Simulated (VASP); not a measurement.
# AlGaAs2 (P1) in VASP: single point with PBE

Aim: the single point of AlGaAs2 with PBE.

Everything below comes from runs of VASP 6.6.1. Logs are shortened: lines on timing, memory, paths and dates and some standing lists are left out, and cuts for length are marked.

### 1 The cell of the first run

The typed cell holds 16 atoms: a = 7.493 Å, b = 7.493 Å, c = 5.300 Å, α = 90.00°, β = 90.00°, γ = 90.00°.

### 2 Single point, PBE

INCAR reads:

```
PREC = Accurate
ENCUT = 520
EDIFF = 1E-6
ISMEAR = -1
SIGMA = 0.052
LREAL = Auto
LASPH = T
NELM = 60
ALGO = Normal
ISIF = 2
LWAVE = F
LCHARG = T
GGA = PE
LELF = T
LVHAR = T
NBANDS = 66
```

KPOINTS reads:

```
regular mesh
0
Gamma
  2 2 4
```

POSCAR reads:

```
AlGaAs2
1.0
    7.4934525735      0.0000000000      0.0000000000
    0.0000000000      7.4934525735      0.0000000000
    0.0000000000      0.0000000000      5.2999953602
Al As Ga
4 8 4
Direct
    0.0030177011     -0.0014179045      0.0033688709
    0.0036595948      0.4915363064      0.0141488803
    0.5007169877      0.0073761727     -0.0107981227
    0.5050815980      0.5016143044      0.0055060426
   -0.0097638571      0.0056221080      0.4990321350
    0.2455519645      0.2515342536      0.0063649112
   -0.0084691268      0.5025714066      0.4998134564
    0.2445612329      0.7468567987     -0.0011075481
    0.5016646150     -0.0002555564      0.4945526971
    0.7504907711      0.2454182477      0.0042567962
    0.5037816631      0.5014522963      0.4877132571
    0.7589058507      0.7470871331      0.0013358502
    0.2561480147      0.2554933098      0.5028891195
    0.2442151975      0.7486202048      0.4947647728
    0.7501696908      0.2464985241      0.5042681773
    0.7559474013      0.7552813532      0.5003879852
```

Potentials or basis: VASP PAW PBE potentials, release 64 (Al, As, Ga_d).

On the command line:

```bash
> cat potpaw_PBE.64/Al/POTCAR potpaw_PBE.64/As/POTCAR potpaw_PBE.64/Ga_d/POTCAR > POTCAR
> mpirun -np 1 vasp_std > vasp.out
```

OUTCAR:

```text
PREC = Accurate
   ENCUT = 520
   EDIFF = 1E-6
   ISMEAR = -1
   LREAL = Auto
   LASPH = T
   NELM = 60
   ISIF = 2
   GGA = PE

 ion  position               nearest neighbor table
   1  0.003  0.999  0.003-   8 2.61   6 2.63  12 2.63   5 2.63  10 2.65   5 2.68
   2  0.004  0.492  0.014-   6 2.55   7 2.58   8 2.63  10 2.65  12 2.65   7 2.73
   3  0.501  0.007  0.989-  10 2.59   9 2.62   6 2.65   9 2.68   8 2.74  12 2.75
   4  0.505  0.502  0.006-  11 2.56  12 2.65  10 2.66   8 2.68   6 2.70  11 2.74
   5  0.990  0.006  0.499-  15 2.55  16 2.57   1 2.63   1 2.68  14 2.71  13 2.73
   6  0.246  0.252  0.006-   2 2.55   1 2.63  13 2.63   3 2.65  13 2.67   4 2.70
[... 8 lines left out ...]
  15  0.750  0.246  0.504-   5 2.55   9 2.62   7 2.64  10 2.65  10 2.65  11 2.66
  16  0.756  0.755  0.500-   5 2.57   7 2.59   9 2.64  12 2.65  12 2.66  11 2.68

  LATTYP: Found a simple tetragonal cell.
 ALAT       =     7.4934525735
 C/A-ratio  =     0.7072834996

  Lattice vectors:

 A1 = (   7.4934525735,   0.0000000000,   0.0000000000)
 A2 = (   0.0000000000,   7.4934525735,   0.0000000000)
 A3 = (   0.0000000000,   0.0000000000,   5.2999953602)

Analysis of symmetry for initial positions (statically):
=====================================================================
 Subroutine PRICEL returns:
 Original cell was already a primitive cell.

 Routine SETGRP: Setting up the symmetry group for a
 simple tetragonal supercell.

 Subroutine GETGRP returns: Found  1 space group operations
 (whereof  1 operations were pure point group operations)
 out of a pool of 16 trial point group operations.

The static configuration has the point symmetry C_1 .

Analysis of symmetry for dynamics (positions and initial velocities):
=====================================================================
 Subroutine PRICEL returns:
 Original cell was already a primitive cell.

 Routine SETGRP: Setting up the symmetry group for a
 simple tetragonal supercell.

 Subroutine GETGRP returns: Found  1 space group operations
 (whereof  1 operations were pure point group operations)
 out of a pool of 16 trial point group operations.

The dynamic configuration has the point symmetry C_1 .

 Subroutine INISYM returns: Found  1 space group operations
 (whereof  1 operations are pure point group operations),
 and found     1 'primitive' translations

----------------------------------------------------------------------------------------

                                     Primitive cell

  volume of cell :     297.6044

  direct lattice vectors                    reciprocal lattice vectors
     7.493452573  0.000000000  0.000000000     0.133449834  0.000000000  0.000000000
     0.000000000  7.493452573  0.000000000     0.000000000  0.133449834  0.000000000
     0.000000000  0.000000000  5.299995360     0.000000000  0.000000000  0.188679410

  length of vectors
     7.493452573  7.493452573  5.299995360     0.133449834  0.133449834  0.188679410

  position of ions in fractional coordinates (direct lattice)
     0.003017701  0.998582095  0.003368871
     0.003659595  0.491536306  0.014148880
     0.500716988  0.007376173  0.989201877
     0.505081598  0.501614304  0.005506043
     0.990236143  0.005622108  0.499032135
     0.245551965  0.251534254  0.006364911
[... 8 lines left out ...]
     0.750169691  0.246498524  0.504268177
     0.755947401  0.755281353  0.500387985

  ion indices of the primitive-cell ions
   primitive index   ion index
                 1           1
                 2           2
                 3           3
                 4           4
                 5           5
                 6           6
[... 8 lines left out ...]
                15          15
                16          16

----------------------------------------------------------------------------------------

 KPOINTS: regular mesh

Automatic generation of k-mesh.
 Grid dimensions read from file:
 generate k-points for:    2    2    4

 Generating k-lattice:

  Cartesian coordinates                     Fractional coordinates (reciprocal lattice)
     0.066724917  0.000000000  0.000000000     0.500000000  0.000000000  0.000000000
     0.000000000  0.066724917  0.000000000     0.000000000  0.500000000  0.000000000
     0.000000000  0.000000000  0.047169853     0.000000000  0.000000000  0.250000000

  Length of vectors
     0.066724917  0.066724917  0.047169853

  Shift w.r.t. Gamma in fractional coordinates (k-lattice)
     0.000000000  0.000000000  0.000000000

 Subroutine IBZKPT returns following result:
 ===========================================

 Found     12 irreducible k-points:

 Following reciprocal coordinates:
            Coordinates               Weight
  0.000000  0.000000  0.000000      1.000000
  0.500000  0.000000  0.000000      1.000000
  0.000000  0.500000  0.000000      1.000000
  0.500000  0.500000  0.000000      1.000000
  0.000000  0.000000  0.250000      2.000000
  0.500000  0.000000  0.250000      2.000000
  0.000000  0.500000  0.250000      2.000000
  0.500000  0.500000  0.250000      2.000000
  0.000000  0.000000  0.500000      1.000000
  0.500000  0.000000  0.500000      1.000000
  0.000000  0.500000  0.500000      1.000000
  0.500000  0.500000  0.500000      1.000000
   k-points           NKPTS =     12   k-points in BZ     NKDIM =     12   number of bands    NBANDS=     66
   number of dos      NEDOS =    301   number of ions     NIONS =     16
   total plane-waves  NPLWV = 125440
   dimension x,y,z NGX =    56 NGY =   56 NGZ =   40
   dimension x,y,z NGXF=   112 NGYF=  112 NGZF=   80
   ions per type =               4   8   4
   NGX,Y,Z   is equivalent  to a cutoff of  12.42, 12.42, 12.55 a.u.
   NGXF,Y,Z  is equivalent  to a cutoff of  24.85, 24.85, 25.09 a.u.
 SYSTEM =  unknown system
   PREC   = accura    normal or accurate (medium, high low for compatibility)
   ISTART =      0    job   : 0-new  1-cont  2-samecut
   ICHARG =      2    charge: 1-file 2-atom 10-const
   ISPIN  =      1    spin polarized calculation?
   LNONCOLLINEAR =      F non collinear calculations
   LSORBIT =      F    spin-orbit coupling
   LASPH  =      T    aspherical Exc in radial PAW
   ENCUT  =  520.0 eV  38.22 Ry    6.18 a.u.  13.93 13.93  9.85*2*pi/ulx,y,z
   NELM   =     60;   NELMIN=  2; NELMDL= -5     # of ELM steps
   EDIFF  = 0.1E-05   stopping-criterion for ELM
   LREAL  =      T    real-space projection
   EDIFFG = 0.1E-04   stopping-criterion for IOM
   NSW    =      0    number of steps for IOM
   IBRION =     -1    ionic relax: 0-MD 1-quasi-New 2-CG
   NFREE  =      0    steps in history (QN), initial steepest desc. (CG)
   ISIF   =      2    stress and relaxation
   ISYM   =      2    0-nonsym 1-usesym 2-fastsym
   POTIM  = 0.5000    time-step for ionic-motion
   TEBEG  =    0.0;   TEEND  =   0.0 temperature during run
   PSTRESS=    0.0 pullay stress
   NELECT =     104.0000    total number of electrons
   NUPDOWN=      -1.0000    fix difference up-down
   EMIN   =  10.00;   EMAX   =-10.00  energy-range for DOS
   EFERMI =   0.00;   METHOD = LEGACY
   ISMEAR =    -1;   SIGMA  =   0.05  broadening in eV -4-tet -1-fermi 0-gaus
   EFERMI_NEDOS =   21; number of points for ismear=-14 and -15
   IALGO  =     38    algorithm
   IMIX   =      4    mixing-type and parameters
     AMIX     =   0.40;   BMIX     =  1.00
     AMIX_MAG =   1.60;   BMIX_MAG =  1.00
  volume/ion in A,a.u.               =      18.60       125.52
  Fermi-wavevector in a.u.,A,eV,Ry     =   1.153115  2.179072 18.091331  1.329675
  Thomas-Fermi vector in A             =   2.289762
   LORBIT       =      0    0 simple, 1 ext, 2 COOP (PROOUT), +10 PAW based schemes
   GGA     = PE    functional components
   LHFCALC =     F    Hartree Fock is set to
   AEXX    =    0.0000 exact exchange contribution
   IVDW    =     0    specifies the selected vdW correction
   LEPSILON=     F    determine dielectric tensor
   LRPA    =     F    only Hartree local field effects (RPA)
 non-spin polarized calculation
  energy-cutoff  :      520.00
  volume of cell :      297.60
 maximum number of plane-waves:      8036
 NGX is ok and might be reduce to    56
   NGX = 27   NGY = 27   NGZ = 19

 number of electron     103.9999994 magnetization

 Free energy of the ion-electron system (eV)
  ---------------------------------------------------
  ext. energy  EPLUGINS =         0.00000000
  ---------------------------------------------------
  free energy    TOTEN  =       -64.42891507 eV

  energy without entropy =      -64.29338762  energy(sigma->0) =      -64.36115135

 E-fermi :   6.0167     XC(G=0): -10.5001

 val. band max:        6.0118529366   @ k =   0.5000   0.0000   0.2500
 cond. band min:       6.0188933839   @ k =   0.5000   0.5000   0.5000
 fundamental gap:      0.0070404472
 Fermi energy:         6.0167423891

 k-point     1 :       0.0000    0.0000    0.0000
  band No.  band energies     occupation
      1      -8.9133      2.00000
      2      -8.8645      2.00000
      3      -8.8222      2.00000
      4      -8.7966      2.00000
      5      -8.7688      2.00000
      6      -8.7596      2.00000
[... 56 lines left out ...]
     63       8.9400      0.00000
     64      10.0820      0.00000

 k-point     2 :       0.5000    0.0000    0.0000
  band No.  band energies     occupation
      1      -8.8851      2.00000
      2      -8.8577      2.00000
      3      -8.8195      2.00000
      4      -8.7979      2.00000
      5      -8.7894      2.00000
      6      -8.7649      2.00000
[... 56 lines left out ...]
     63      10.5373      0.00000
     64      10.6354      0.00000

 k-point     3 :       0.0000    0.5000    0.0000
  band No.  band energies     occupation
      1      -8.8624      2.00000
      2      -8.8525      2.00000
      3      -8.8435      2.00000
      4      -8.8373      2.00000
      5      -8.7542      2.00000
      6      -8.7517      2.00000
[... 592 lines left out ...]
     63       9.5128      0.00000
     64       9.5535      0.00000

 k-point    12 :       0.5000    0.5000    0.5000
  band No.  band energies     occupation
      1      -8.8483      2.00000
      2      -8.8360      2.00000
      3      -8.8171      2.00000
      4      -8.8111      2.00000
      5      -8.7567      2.00000
      6      -8.7495      2.00000
[... 56 lines left out ...]
     63      10.1923      0.00000
     64      10.2051      0.00000
 [bands above 64 left out]

------------------------ aborting loop because EDIFF is reached ----------------------------------------

  FORCE on cell =-STRESS in cart. coord.  units (eV):
  Direction    XX          YY          ZZ          XY          YZ          ZX
  --------------------------------------------------------------------------------------
  -------------------------------------------------------------------------------------
  Total        7.5665860      7.4629802      1.8765331     -0.0438852      0.1108256     -0.1687068
  in kB       40.7353205     40.1775507     10.1024659     -0.2362594      0.5966382     -0.9082465
  external PRESSURE =      30.3384457 kB  Pullay stress =       0.0000000 kB

 VOLUME and BASIS-vectors are now :
 -----------------------------------------------------------------------------
  energy-cutoff  :      520.00
  volume of cell :      297.60
      direct lattice vectors                 reciprocal lattice vectors
     7.493452573  0.000000000  0.000000000     0.133449834  0.000000000  0.000000000
     0.000000000  7.493452573  0.000000000     0.000000000  0.133449834  0.000000000
     0.000000000  0.000000000  5.299995360     0.000000000  0.000000000  0.188679410

 POSITION                                       TOTAL-FORCE (eV/Angst)
 -----------------------------------------------------------------------------------
      0.02261      7.48283      0.01786         0.014162      0.013004     -0.076742
      0.02742      3.68330      0.07499        -0.123189      0.146732     -0.193404
      3.75210      0.05527      5.24277        -0.064357     -0.204448      0.108974
      3.78481      3.75882      0.02918        -0.040365      0.030427     -0.245208
      7.42029      0.04213      2.64487         0.193173      0.132902      0.063155
      1.84003      1.88486      0.03373         0.260259     -0.103334     -0.076162
[... 8 lines left out ...]
      5.62136      1.84712      2.67262        -0.161063      0.177013      0.024576
      5.66466      5.65966      2.65205        -0.243384     -0.051893      0.018326
 -----------------------------------------------------------------------------------
    total drift:                               -0.012636     -0.014560     -0.002332

  FREE ENERGIE OF THE ION-ELECTRON SYSTEM (eV)
  ---------------------------------------------------
  free  energy   TOTEN  =       -64.4289150683 eV

  energy  without entropy=      -64.2933876237  energy(sigma->0) =      -64.36115135
```

Run time: 4 min. Hardware: 1 thread of AMD EPYC 9R14 (Zen 4), shared host; peak memory 0.4 GiB.

Results:

* Free energy: -64.4289 eV
* Pressure: 3.0 GPa
* Largest force: 0.341 eV/Å
* Band gap on the k mesh: zero (bands 52 and 53 overlap by 0.40 eV)

Forces on the atoms (eV/Å):
```
Al   0.014  0.013 -0.077
Al  -0.123  0.147 -0.193
Al  -0.064 -0.204  0.109
Al  -0.040  0.030 -0.245
As   0.193  0.133  0.063
As   0.260 -0.103 -0.076
As   0.042  0.070  0.150
As   0.336  0.012 -0.055
As  -0.014 -0.110 -0.012
As  -0.136 -0.028 -0.080
As   0.142  0.035  0.266
As  -0.150 -0.076 -0.012
Ga  -0.107 -0.073  0.062
Ga   0.052  0.030  0.059
Ga  -0.161  0.177  0.025
Ga  -0.243 -0.052  0.018
```

Levels at points of the mesh, in eV from the Fermi level:
```tsv
k point	band 48	band 49	band 50	band 51	band 52	band 53	band 54	band 55	band 56	band 57
(0.00, 0.00, 0.00)	-2.09	-0.55	-0.53	-0.14	-0.12	0.12	0.14	0.15	1.17	1.87
(0.50, 0.00, 0.00)	-1.91	-1.23	-1.04	-0.23	-0.14	-0.07	0.15	0.42	0.47	0.59
(0.00, 0.50, 0.00)	-1.94	-1.15	-1.13	-0.27	-0.21	0.07	0.11	0.39	0.51	0.66
(0.50, 0.50, 0.00)	-1.58	-1.53	-1.50	-1.46	-1.45	0.56	0.59	0.62	0.67	2.60
(0.00, 0.00, 0.50)	-0.19	0.13	0.15	0.28	0.33	0.45	0.90	2.64	2.65	2.78
(0.50, 0.00, 0.50)	-1.02	-0.91	-0.83	-0.73	-0.54	1.48	1.51	1.97	2.01	2.07
(0.00, 0.50, 0.50)	-0.99	-0.96	-0.85	-0.64	-0.61	1.48	1.53	1.95	2.02	2.14
(0.50, 0.50, 0.50)	-0.55	-0.10	-0.06	-0.04	0.00	1.72	1.76	1.79	1.86	2.10
```

Caveat: the k points lie up to 0.42 Å⁻¹ apart; the atoms stand as in a frame of molecular dynamics; semilocal functionals underestimate gaps, and a narrow one can read as zero.
